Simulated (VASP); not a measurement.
# MnSe with r2SCAN: from relaxation to properties

Aim: relax MnSe, then compute properties on the relaxed cell. The steps: magnetic order: ferromagnetic, magnetic order: antiferromagnetic, q = (0, 0, 1/2), magnetic order: antiferromagnetic, q = (1/2, 1/2, 0), the orders side by side, full relaxation (r2SCAN), second relaxation, density, ELF and potential (r2SCAN), bands along the symmetry lines (r2SCAN), total and projected DOS (r2SCAN), optical spectrum (r2SCAN), volume scan with r2SCAN, fit for r2SCAN and a single point (r2SCAN), changed input. The start is a cell from a database of measured crystal structures.

Method: r2SCAN, spin-polarised from a ferromagnetic start (one magnetic atom a cell); plane waves and PAW (Mn_pv, Se), in the first sound run; inputs show where later runs differ, in VASP 6.6.1.

The database entry behind the starting cell differs from later determinations by our own check (about 0.4 % short), so it need not match the best structure at ambient conditions.

## 1. Set-up

Symmetry: Fm-3m, No. 225, cubic system. The conventional cell has a = 5.440 Å, b = 5.440 Å, c = 5.440 Å, α = 90.00°, β = 90.00°, γ = 90.00°. Nearest to Mn lie 6 Se at 2.72 Å. Se has 6 Mn at 2.72 Å nearest. Farther neighbours and most contacts between anions are not listed.

As a file:

```xyz
2
Lattice="0.0000 2.7200 2.7200 2.7200 0.0000 2.7200 2.7200 2.7200 0.0000" Properties=species:S:1:pos:R:3 pbc="T T T"
Mn    0.0000    0.0000    0.0000
Se    2.7200    2.7200    2.7200
```

## 2. Magnetic order: ferromagnetic

The properties of a magnet depend on its order, so a few collinear patterns are compared first on the cell as listed, beginning with all moments parallel. r2SCAN adds the kinetic-energy density, costs more than a GGA and is run with LASPH.

INCAR

```
SYSTEM = MnSe
PREC = Accurate
ENCUT = 400
EDIFF = 1E-06
NELM = 100
ISMEAR = 0
SIGMA = 0.05
LREAL = .FALSE.
ALGO = Normal
METAGGA = R2SCAN
LASPH = .TRUE.
NBANDS = 19
ISPIN = 2
MAGMOM = 4 0
LMAXMIX = 4
LORBIT = 11
LWAVE = .FALSE.
LCHARG = .FALSE.
KPAR = 4
ISIF = 2
```

POSCAR

```
MnSe
1.0
    0.0000000000      2.7200000000      2.7200000000
    2.7200000000      0.0000000000      2.7200000000
    2.7200000000      2.7200000000      0.0000000000
Mn Se
1 1
Direct
    0.0000000000      0.0000000000      0.0000000000
    0.5000000000      0.5000000000      0.5000000000
```

KPOINTS

```
Automatic mesh
0
Gamma
7 7 7
0 0 0
```

PAW data sets: Mn_pv and Se (PBE family, release 64).

Command:

```bash
$ mpirun -np 4 vasp_std
```

The program printed:

```text
[banner, memory and clock lines left out]
running    4 mpi-ranks, on    1 nodes
 distrk:  each k-point on    1 cores,    4 groups
 distr:  one band on    1 cores,    1 groups

 POSCAR found type information on POSCAR MnSe
 POSCAR found :  2 types and       2 ions
|                                                                             |
|               ----> ADVICE to this user running VASP <----                  |
|                                                                             |
|     You enforced a specific xc type in the INCAR file but a different       |
|     [... a line on the potential file left out ...]
|     I HOPE YOU KNOW WHAT YOU ARE DOING!                                     |
|                                                                             |

 LDA part: xc-table for (None), standard interpolation
 POSCAR, INCAR and KPOINTS ok, starting setup
 FFT: planning ... GRIDC
 FFT: planning ... GRID_SOFT
 FFT: planning ... GRID
 WAVECAR not read
 entering main loop
       N       E                     dE             d eps       ncg     rms          rms(c)
DAV:   1     0.115469667042E+03    0.11547E+03   -0.91503E+03  1544   0.848E+02
DAV:   2    -0.282852261334E+02   -0.14375E+03   -0.13587E+03  1621   0.262E+02
DAV:   3    -0.346877621024E+02   -0.64025E+01   -0.63431E+01  1758   0.622E+01
DAV:   4    -0.347554514535E+02   -0.67689E-01   -0.67669E-01  1674   0.655E+00
DAV:   5    -0.347564841475E+02   -0.10327E-02   -0.10327E-02  1683   0.830E-01    0.964E+00
DAV:   6    -0.307307120860E+02    0.40258E+01   -0.94001E+00  1631   0.355E+01    0.130E+01
DAV:   7    -0.308504452797E+02   -0.11973E+00   -0.71448E-01  1610   0.798E+00    0.711E+00
DAV:   8    -0.308465074467E+02    0.39378E-02   -0.97636E-02  1628   0.366E+00    0.392E+00
DAV:   9    -0.308469737692E+02   -0.46632E-03   -0.69935E-02  1646   0.256E+00    0.728E-01
DAV:  10    -0.308465775624E+02    0.39621E-03   -0.11956E-02  1647   0.123E+00    0.240E-01
DAV:  11    -0.308468002833E+02   -0.22272E-03   -0.73709E-04  1605   0.235E-01    0.119E-01
DAV:  12    -0.308469397016E+02   -0.13942E-03   -0.17997E-04  1666   0.129E-01    0.484E-02
DAV:  13    -0.308469416845E+02   -0.19829E-05   -0.14003E-05  1636   0.372E-02    0.291E-02
DAV:  14    -0.308469471042E+02   -0.54197E-05   -0.35901E-06  1643   0.129E-02    0.136E-02
DAV:  15    -0.308469493937E+02   -0.22895E-05   -0.22899E-06  1424   0.198E-02    0.221E-03
DAV:  16    -0.308469488384E+02    0.55532E-06   -0.19074E-07   805   0.387E-03
   1 F= -.30846949E+02 E0= -.30846472E+02  d E =-.953959E-03  mag=     4.9734
```

It took 17 s on 4 MPI ranks of Intel Xeon 6975P-C (Granite Rapids), shared host; peak memory 0.69 GiB.

Lines that name or quote the potential files are left out of all logs, and their timing lines are given in words.

Parts of OUTCAR (step 2):

```text
ion  position               nearest neighbor table
   1  0.000  0.000  0.000-   2 2.72   2 2.72   2 2.72   2 2.72   2 2.72   2 2.72
   2  0.500  0.500  0.500-   1 2.72   1 2.72   1 2.72   1 2.72   1 2.72   1 2.72

  LATTYP: Found a face centered cubic cell.
 ALAT       =     5.4400000000

 Subroutine GETGRP returns: Found 48 space group operations
 (whereof 48 operations were pure point group operations)

The static configuration has the point symmetry O_h .

 Found     20 irreducible k-points:

   k-points           NKPTS =     20   k-points in BZ     NKDIM =     20   number of bands    NBANDS=     19

   dimension x,y,z NGX =    28 NGY =   28 NGZ =   28
   dimension x,y,z NGXF=    56 NGYF=   56 NGZF=   56

   ENCUT  =  400.0 eV  29.40 Ry    5.42 a.u.   6.27  6.27  6.27*2*pi/ulx,y,z

   NELECT =      19.0000    total number of electrons

 k-points in reciprocal lattice and weights: Automatic mesh
   0.00000000  0.00000000  0.00000000       0.003
   0.14285714  0.00000000  0.00000000       0.023
   0.28571429  0.00000000  0.00000000       0.023
   0.42857143  0.00000000  0.00000000       0.023
   0.14285714  0.14285714  0.00000000       0.017
   0.28571429  0.14285714  0.00000000       0.070
   0.42857143  0.14285714  0.00000000       0.070
  -0.42857143  0.14285714  0.00000000       0.070
  -0.28571429  0.14285714  0.00000000       0.070
[...]
-0.42857143  0.42857143  0.14285714       0.070
  -0.28571429  0.42857143  0.14285714       0.070

 average (electrostatic) potential at core
       1 -75.1056       2 -57.0296

 E-fermi :   5.6548

 spin component 1
 k-point     1 :       0.0000    0.0000    0.0000
  band No.  band energies     occupation
    ...
      8       1.5172      1.00000
      9       1.5172      1.00000
     10       4.0242      1.00000
     11       4.0242      1.00000
     12       4.0242      1.00000
     13       7.0937      0.00000
     14      14.1886      0.00000
     15      14.1886      0.00000
     16      14.1886      0.00000
     17      15.7067      0.00000
    ...

 k-point     2 :       0.1429    0.0000    0.0000
  band No.  band energies     occupation
    ...
      8       1.5213      1.00000
      9       1.5213      1.00000
     10       2.8770      1.00000
     11       4.3910      1.00000
     12       4.3910      1.00000
     13       8.3805      0.00000
     14      12.8654      0.00000
     15      13.8233      0.00000
     16      13.8234      0.00000
     17      15.3796      0.00000
    ...

 k-point     3 :       0.2857    0.0000    0.0000
  band No.  band energies     occupation
    ...
      8       1.6645      1.00000
      9       1.6645      1.00000
     10       2.2222      1.00000
     11       5.0772      1.00000
     12       5.0772      1.00000
     13       9.0865      0.00000
     14      12.1662      0.00000
     15      12.1663      0.00000
     16      12.8855      0.00000
     17      15.8473      0.00000
    ...

 k-point     4 :       0.4286    0.0000    0.0000
  band No.  band energies     occupation
    ...
      8       1.7857      1.00000
      9       1.7857      1.00000
     10       2.1965      1.00000
     11       5.5961      0.95181
     12       5.5961      0.95177
     13       8.6001      0.00000
     14      11.0421      0.00000
     15      11.0422      0.00000
     16      13.7298      0.00000
     17      17.0262      0.00000
    ...

 k-point     5 :       0.1429    0.1429    0.0000
  band No.  band energies     occupation
    ...
      8       1.4073      1.00000
      9       1.5502      1.00000
     10       3.5454      1.00000
     11       3.8393      1.00000
     12       3.8394      1.00000
     13       8.9960      0.00000
     14      12.6685      0.00000
     15      12.7094      0.00000
     16      14.1538      0.00000
     17      14.1538      0.00000
    ...

 k-point     6 :       0.2857    0.1429    0.0000
  band No.  band energies     occupation
    ...
      8       1.5240      1.00000
      9       1.6849      1.00000
     10       2.5074      1.00000
     11       4.0086      1.00000
     12       4.5676      1.00000
     13       9.8015      0.00000
     14      11.1477      0.00000
     15      12.3529      0.00000
     16      13.6797      0.00000
     17      15.0857      0.00000
    ...

  Total        0.1831760      0.1831760      0.1831760      0.0000000      0.0000000     -0.0000000
  in kB        7.2919297      7.2919297      7.2919297      0.0000000      0.0000000     -0.0000000
  external PRESSURE =       7.2919297 kB  Pullay stress =       0.0000000 kB

  energy-cutoff  :      400.00
  volume of cell :       40.25
      direct lattice vectors                 reciprocal lattice vectors
     0.000000000  2.720000000  2.720000000    -0.183823529  0.183823529  0.183823529
     2.720000000  0.000000000  2.720000000     0.183823529 -0.183823529  0.183823529
     2.720000000  2.720000000  0.000000000     0.183823529  0.183823529 -0.183823529

 POSITION                                       TOTAL-FORCE (eV/Angst)
 -----------------------------------------------------------------------------------
      0.00000      0.00000      0.00000         0.000000     -0.000000      0.000000
      2.72000      2.72000      2.72000        -0.000000      0.000000     -0.000000
 -----------------------------------------------------------------------------------
    total drift:                               -0.000000      0.000000      0.000000

  FREE ENERGIE OF THE ION-ELECTRON SYSTEM (eV)
  ---------------------------------------------------
  free  energy   TOTEN  =       -30.8469488384 eV

  energy  without entropy=      -30.8459948791  energy(sigma->0) =      -30.84647186

 total charge
# of ion       s       p       d       tot
------------------------------------------
    1        0.223   6.154   4.891  11.267
    2        1.436   2.510   0.026   3.972
--------------------------------------------------
tot          1.659   8.663   4.917  15.239

 magnetization (x)
# of ion       s       p       d       tot
------------------------------------------
    1        0.057   0.040   4.401   4.498
    2        0.026   0.086   0.015   0.127
--------------------------------------------------
tot          0.083   0.127   4.416   4.625

[... 6 further parts left out ...]
```

The k-mesh is coarse for a metal. The PAW data sets were made with PBE, which is usual practice but a small mismatch for other functionals.

Numbers from this step:

```yaml
scf_cycles: 16
electrons: 19
bands: 19
irreducible_k_points: 20
symmetry_operations: 48
free_energy_toten: -30.85 eV
energy_at_zero_smearing: -30.85 eV
fermi_energy: 5.655 eV
pressure: 0.7292 GPa
moment_of_the_cell_from_the_last_line_of_the_log: 4.973 μB
metallic: yes
```

Spin moment in the PAW sphere by atom:

```tsv
atom	spin moment in the PAW sphere (μB)
Mn1	4.50
Se2	0.13
```

The run ends ferromagnetic with a largest moment of 4.50 μB, and the mesh shows no gap.

## 3. Magnetic order: antiferromagnetic, q = (0, 0, 1/2)

This step: r2SCAN, spin-polarised from an antiferromagnetic start; plane waves and PAW (Mn_pv, Se) (VASP 6.6.1).

System of this step: MnSe. It takes space group Fm-3m (No. 225, cubic). Conventional cell: a = 5.440 Å, b = 5.440 Å, c = 5.440 Å, α = 90.00°, β = 90.00°, γ = 90.00°. Mn has 6 Se at 2.72 Å nearest. Nearest to Se lie 6 Mn at 2.72 Å. Farther neighbours and most contacts between anions are not listed.

Next, a pattern with opposite moments, which needs a doubled cell; q is given in the reciprocal vectors of the primitive cell.

INCAR: that of step 2 with these lines changed.

```diff
@@ -11,5 +11,5 @@
 LASPH = .TRUE.
-NBANDS = 19
+NBANDS = 27
 ISPIN = 2
-MAGMOM = 4 0
+MAGMOM = 4 -4 0 0
 LMAXMIX = 4
```

POSCAR

```
MnSe
1.0
    0.0000000000      2.7200000000      2.7200000000
    2.7200000000      0.0000000000      2.7200000000
    5.4400000000      5.4400000000      0.0000000000
Mn Se
2 2
Direct
    0.0000000000      0.0000000000      0.0000000000
    0.0000000000      0.0000000000      0.5000000000
    0.5000000000      0.5000000000      0.2500000000
    0.5000000000      0.5000000000      0.7500000000
```

KPOINTS is that of step 2.

Command:

```bash
$ mpirun -np 4 vasp_std
```

The program printed:

```text
[banner, memory and clock lines left out]
running    4 mpi-ranks, on    1 nodes
 distrk:  each k-point on    1 cores,    4 groups
 distr:  one band on    1 cores,    1 groups

 POSCAR found type information on POSCAR MnSe
 POSCAR found :  2 types and       4 ions
 [... a notice as in an earlier step ...]

 LDA part: xc-table for (None), standard interpolation
 POSCAR, INCAR and KPOINTS ok, starting setup
 FFT: planning ... GRIDC
 FFT: planning ... GRID_SOFT
 FFT: planning ... GRID
 WAVECAR not read
 entering main loop
       N       E                     dE             d eps       ncg     rms          rms(c)
DAV:   1     0.286806447250E+03    0.28681E+03   -0.18924E+04  5432   0.125E+03
DAV:   2    -0.453720768024E+02   -0.33218E+03   -0.32131E+03  4854   0.373E+02
DAV:   3    -0.690652498186E+02   -0.23693E+02   -0.23248E+02  5709   0.103E+02
DAV:   4    -0.696342960695E+02   -0.56905E+00   -0.56749E+00  5304   0.158E+01
DAV:   5    -0.696424390507E+02   -0.81430E-02   -0.81415E-02  5641   0.223E+00    0.135E+01
DAV:   6    -0.616743002968E+02    0.79681E+01   -0.26429E+01  5272   0.512E+01    0.168E+01
DAV:   7    -0.619187843239E+02   -0.24448E+00   -0.19326E+00  4905   0.122E+01    0.938E+00
DAV:   8    -0.618792454583E+02    0.39539E-01   -0.29212E-01  5765   0.643E+00    0.546E+00
DAV:   9    -0.618853869761E+02   -0.61415E-02   -0.14286E-01  5268   0.350E+00    0.645E-01
DAV:  10    -0.618858416454E+02   -0.45467E-03   -0.30245E-02  5512   0.179E+00    0.243E-01
DAV:  11    -0.618867650217E+02   -0.92338E-03   -0.26277E-03  5207   0.346E-01    0.115E-01
DAV:  12    -0.618871206625E+02   -0.35564E-03   -0.52545E-04  5090   0.203E-01    0.514E-02
DAV:  13    -0.618872638093E+02   -0.14315E-03   -0.18613E-04  5223   0.745E-02    0.357E-02
DAV:  14    -0.618872681581E+02   -0.43488E-05   -0.76250E-06  5094   0.204E-02    0.239E-02
DAV:  15    -0.618872698314E+02   -0.16733E-05   -0.14322E-05  5085   0.224E-02    0.937E-03
DAV:  16    -0.618872682280E+02    0.16034E-05   -0.15472E-06  3671   0.126E-02    0.224E-03
DAV:  17    -0.618872668193E+02    0.14087E-05   -0.16904E-07  2658   0.292E-03    0.131E-03
DAV:  18    -0.618872664526E+02    0.36668E-06   -0.21707E-08  2688   0.123E-03
   1 F= -.61887266E+02 E0= -.61887266E+02  d E =-.451794E-17  mag=     0.0000
```

Run time: 89 s. Hardware: 4 MPI ranks; peak memory 1.1 GiB.

Parts of OUTCAR (step 3):

```text
  LATTYP: Found a trigonal (rhomboedric) cell.
 ALAT       =     6.6626121004
 COS(alpha) =     0.8333333333

 Subroutine GETGRP returns: Found 12 space group operations
 (whereof 12 operations were pure point group operations)

The static configuration has the point symmetry D_3d.

 Found     44 irreducible k-points:

   k-points           NKPTS =     44   k-points in BZ     NKDIM =     44   number of bands    NBANDS=     27

   dimension x,y,z NGX =    28 NGY =   28 NGZ =   50
   dimension x,y,z NGXF=    56 NGYF=   56 NGZF=  100

   ENCUT  =  400.0 eV  29.40 Ry    5.42 a.u.   6.27  6.27 12.55*2*pi/ulx,y,z

   NELECT =      38.0000    total number of electrons

 E-fermi :   5.2754

 spin component 1
 k-point     1 :       0.0000    0.0000    0.0000
  band No.  band energies     occupation
    ...
     15       3.9170      1.00000
     16       3.9171      1.00000
     17       4.1166      1.00000
     18       4.1166      1.00000
     19       4.1224      1.00000
     20       7.1592      0.00000
     21       7.1599      0.00000
     22       7.2050      0.00000
     23       7.7989      0.00000
     24       8.4070      0.00000
    ...

 k-point     2 :       0.1429    0.0000    0.0000
  band No.  band energies     occupation
    ...
     15       2.8273      1.00000
     16       3.1226      1.00000
     17       3.3456      1.00000
     18       4.5181      1.00000
     19       4.5405      1.00000
     20       7.0554      0.00000
     21       7.2745      0.00000
     22       7.3627      0.00000
     23       7.9259      0.00000
     24       7.9350      0.00000
    ...

 k-point     3 :       0.2857    0.0000    0.0000
  band No.  band energies     occupation
    ...
     15       2.0319      1.00000
     16       2.3731      1.00000
     17       2.8545      1.00000
     18       4.4330      1.00000
     19       4.5296      1.00000
     20       6.8261      0.00000
     21       7.4359      0.00000
     22       7.5479      0.00000
     23       7.9985      0.00000
     24       8.0507      0.00000
    ...

 k-point     4 :       0.4286    0.0000    0.0000
  band No.  band energies     occupation
    ...
     15       2.1837      1.00000
     16       2.2801      1.00000
     17       2.4811      1.00000
     18       4.1260      1.00000
     19       4.3986      1.00000
     20       6.6332      0.00000
     21       7.1042      0.00000
     22       7.6917      0.00000
     23       7.7579      0.00000
     24       8.4986      0.00000
    ...

  Total       -0.5743510     -0.5743510     -0.5743510     -0.0261888      0.0261888      0.0261888
  in kB      -11.4319753    -11.4319753    -11.4319753     -0.5212657      0.5212657      0.5212657
  external PRESSURE =     -11.4319753 kB  Pullay stress =       0.0000000 kB

  energy-cutoff  :      400.00
  volume of cell :       80.49
      direct lattice vectors                 reciprocal lattice vectors
     0.000000000  2.720000000  2.720000000    -0.183823529  0.183823529  0.183823529
     2.720000000  0.000000000  2.720000000     0.183823529 -0.183823529  0.183823529
     5.440000000  5.440000000  0.000000000     0.091911765  0.091911765 -0.091911765

 POSITION                                       TOTAL-FORCE (eV/Angst)
 -----------------------------------------------------------------------------------
      0.00000      0.00000      0.00000        -0.000000     -0.000000      0.000000
      2.72000      2.72000      0.00000         0.000000     -0.000000      0.000000
      2.72000      2.72000      2.72000        -0.000000     -0.000000     -0.000000
      5.44000      5.44000      2.72000         0.000000      0.000000     -0.000000
 -----------------------------------------------------------------------------------
    total drift:                                0.000000      0.000000      0.000000

  FREE ENERGIE OF THE ION-ELECTRON SYSTEM (eV)
  ---------------------------------------------------
  free  energy   TOTEN  =       -61.8872664526 eV

  energy  without entropy=      -61.8872664526  energy(sigma->0) =      -61.88726645

 total charge
# of ion       s       p       d       tot
------------------------------------------
    1        0.217   6.146   4.923  11.286
    2        0.217   6.146   4.923  11.286
    3        1.437   2.498   0.028   3.962
    4        1.437   2.498   0.028   3.962
--------------------------------------------------
tot          3.307  17.289   9.901  30.497

 magnetization (x)
# of ion       s       p       d       tot
------------------------------------------
    1        0.022   0.015   4.332   4.369
    2       -0.022  -0.015  -4.332  -4.369
    3        0.000   0.000   0.000   0.000
    4        0.000   0.000   0.000   0.000
--------------------------------------------------
tot          0.000   0.000   0.000   0.000

[... 6 further parts left out ...]
```

The gap is read on the k-mesh alone, so it is an upper bound where the band edges lie off the mesh.

Numbers from this step:

- SCF cycles: 18
- electrons: 38
- bands: 27
- irreducible k-points: 44
- symmetry operations: 12
- free energy (TOTEN): -61.8873 eV
- Fermi energy: 5.275 eV
- pressure: -1.143 GPa
- metallic: no
- valence top at k: 0, 0, 0.4286
- conduction bottom at k: 0.4286, 0.4286, 0
- least direct gap at k: 0, 0, 0.4286
- gap on the k-mesh: 1.604 eV
- least direct gap on the k-mesh: 2.074 eV

Spin moment in the PAW sphere by atom:

```tsv
atom	spin moment in the PAW sphere (μB)
Mn1	4.37
Mn2	-4.37
Se3	0.00
Se4	0.00
```

The energy lies -48.6 meV an atom from the first pattern. The run ends antiferromagnetic with a largest moment of 4.37 μB, and the mesh shows a gap of 1.60 eV.

[end of part 1 of 7]

[Lines on the potential files, build, host, timing and source positions are cut from VASP's logs without a mark.]

[Logs are printed without paths, hosts, clocks, repeated set-up lines and the standing remarks that a program may print on its own settings, such as how far it seeks lower states.]

[Hosts, paths, dates, database ids (printed as entryN), source tags and the programs' standing remarks are cut or masked in the printed files.]

[A measured line is paired with the nearest computed mode of its activity, which favours agreement.]

[In band tables of VASP the shares of atoms and orbitals are scaled to a sum of 1 inside the atoms' spheres.]
